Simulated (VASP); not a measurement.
Input:

```
Er
1.0
    1.79147    -3.10292     0.00000
    1.79147     3.10292     0.00000
    0.00000     0.00000     5.53475
Er
2
Direct
  0.27751   0.61085   0.25000
  0.66667   0.33333   0.75000
```

Computed with PBE GGA, VASP's PBE PAW potentials (set 64) (plane waves; VASP 6.6.1). Settings: 480 eV cut-off, 12×12×6 Γ-centred mesh, first-order Methfessel-Paxton smearing of 0.10 eV, potentials Er_3.

The 4f electrons are frozen in the core of the lanthanide potential, so 4f levels, which can set the real gap, and their magnetism are missing.

**Question.** Give the force on each atom (eV/Å).

**Answer.** 
| atom | Fx | Fy | Fz |
|---|---|---|---|
| Er1 | 0.307 | -0.051 | 0.000 |
| Er2 | -0.307 | 0.051 | 0.000 |

**Question.** Give the stress tensor in GPa (positive for a compressed cell).

**Answer.** 
```
-0.01  -0.69   0.00
-0.69  -0.10   0.00
 0.00   0.00   0.58
```
The pressure is its mean diagonal, 0.16 GPa.

The compound is Er in the hcp structure. This cell was strained or had an atom moved on purpose.
